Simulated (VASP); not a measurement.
All values below come from PBE GGA, VASP's PBE PAW potentials (set 64) (plane waves; VASP).

The input files of a VASP run:

File KPOINTS:
```
kpoints
0
G
  7 7 7
0 0 0
```

### INCAR
```
! general
SYSTEM  = HgS
PREC    = Single
ENCUT   = 400
LREAL   = .FALSE.
LASPH   = .TRUE.

! electronic loop
EDIFF   = 1E-6
NELM    = 100
ALGO    = Normal
LMAXMIX = 6

! smearing
ISMEAR  = 0
SIGMA   = 0.05

! functional
GGA     = PE

! ions
ISIF    = 2

! output
LWAVE   = .FALSE.
LCHARG  = .FALSE.
```

### POSCAR
```
HgS
5.9670
  0.0000000000   0.5000000000   0.5000000000
  0.5000000000   0.0000000000   0.5000000000
  0.5000000000   0.5000000000   0.0000000000
Hg S
1 1
Cart
  0.0000000000   0.0000000000   0.0000000000
  0.2500000000   0.2500000000   0.2500000000
```

POTCAR, in this order: Hg S (PBE.64 set). Program: vasp_std.

Output

File OSZICAR:
```
       N       E                     dE             d eps       ncg     rms          rms(c)
DAV:   1     0.997768070472E+02    0.99777E+02   -0.75196E+03   520   0.997E+02
DAV:   2    -0.773683759285E+00   -0.10055E+03   -0.96489E+02   595   0.264E+02
DAV:   3    -0.496776555008E+01   -0.41941E+01   -0.41762E+01   615   0.557E+01
DAV:   4    -0.499964633466E+01   -0.31881E-01   -0.31875E-01   600   0.501E+00
DAV:   5    -0.500012556130E+01   -0.47923E-03   -0.47922E-03   615   0.604E-01    0.963E+00
DAV:   6    -0.455884312114E+01    0.44128E+00   -0.94116E-01   770   0.149E+01    0.742E+00
DAV:   7    -0.455319755006E+01    0.56456E-02   -0.17833E-01   535   0.346E+00    0.351E+00
DAV:   8    -0.455139076534E+01    0.18068E-02   -0.19845E-02   575   0.207E+00    0.282E-01
DAV:   9    -0.455099838902E+01    0.39238E-03   -0.32004E-03   595   0.947E-01    0.960E-02
DAV:  10    -0.455102464287E+01   -0.26254E-04   -0.28380E-04   555   0.215E-01    0.728E-02
DAV:  11    -0.455102891967E+01   -0.42768E-05   -0.22702E-05   595   0.388E-02    0.779E-02
DAV:  12    -0.455102959428E+01   -0.67461E-06   -0.37731E-07   345   0.502E-03
   1 F= -.45510296E+01 E0= -.45509172E+01  d E =-.224873E-03
```

**OUTCAR**
```
------------------------ aborting loop because EDIFF is reached ----------------------------------------
  FORCE on cell =-STRESS in cart. coord.  units (eV):
  Direction    XX          YY          ZZ          XY          YZ          ZX
  --------------------------------------------------------------------------------------
  Total        0.3317294      0.3317294      0.3317294      0.0000000      0.0000000      0.0000000
  in kB       10.0065979     10.0065979     10.0065979      0.0000000      0.0000000      0.0000000
  external PRESSURE =      10.0065979 kB  Pullay stress =       0.0000000 kB
  volume of cell :       53.11
      direct lattice vectors                 reciprocal lattice vectors
     0.000000000  2.983500000  2.983500000    -0.167588403  0.167588403  0.167588403
     2.983500000  0.000000000  2.983500000     0.167588403 -0.167588403  0.167588403
     2.983500000  2.983500000  0.000000000     0.167588403  0.167588403 -0.167588403
  FREE ENERGIE OF THE ION-ELECTRON SYSTEM (eV)
  ---------------------------------------------------
  free  energy   TOTEN  =        -4.5510295943 eV

  energy  without entropy=       -4.5508047213  energy(sigma->0) =       -4.55091716
```
(Selected blocks of OUTCAR.)

OUTCAR:
```
 val. band max:        1.5492089005   @ k =   0.0000   0.0000   0.0000

 cond. band min:       2.4128205869   @ k =   0.1429   0.0000   0.0000


 Fermi energy:         1.5644333805

 k-point     1 :       0.0000    0.0000    0.0000
  band No.  band energies     occupation
      1     -11.3043      2.00000
      2      -5.1995      2.00000
      3      -5.1994      2.00000
      4      -5.1994      2.00000
      5      -4.4038      2.00000
      6      -4.4038      2.00000
      7       1.0258      2.00000
      8       1.5492      1.33350
      9       1.5492      1.33325
     10       1.5492      1.33325
     11       7.6589      0.00000
     12       7.6589      0.00000
     13       7.6589      0.00000

 k-point     2 :       0.1429    0.0000    0.0000
  band No.  band energies     occupation
      1     -11.2181      2.00000
      2      -5.1583      2.00000
      3      -5.1573      2.00000
      4      -5.1573      2.00000
      5      -4.4059      2.00000
      6      -4.4059      2.00000
      7      -0.1268      2.00000
      8       1.3758      2.00000
      9       1.3758      2.00000
     10       2.4128      0.00000
     11       7.2000      0.00000
     12       7.9010      0.00000
     13       7.9010      0.00000

 k-point     3 :       0.2857    0.0000    0.0000
  band No.  band energies     occupation
      1     -11.0185      2.00000
      2      -5.0734      2.00000
      3      -5.0734      2.00000
      4      -4.9353      2.00000
      5      -4.3908      2.00000
      6      -4.3908      2.00000
      7      -1.6848      2.00000
      8       1.0058      2.00000
      9       1.0058      2.00000
     10       3.0010      0.00000
     11       7.3248      0.00000
     12       8.2682      0.00000
     13       8.2682      0.00000

 k-point     4 :       0.4286    0.0000    0.0000
  band No.  band energies     occupation
      1     -10.8529      2.00000
      2      -5.0224      2.00000
      3      -5.0224      2.00000
...
```

Unless said otherwise, spin-orbit coupling is left out, though it shifts the bands of the heavy elements here.

The compound is HgS in the zinc blende structure, metacinnabar; cinnabar is the stable form. The cell was not relaxed at this level. The run is one of a series of settings (PREC = Single against the base run), some of them coarse on purpose.
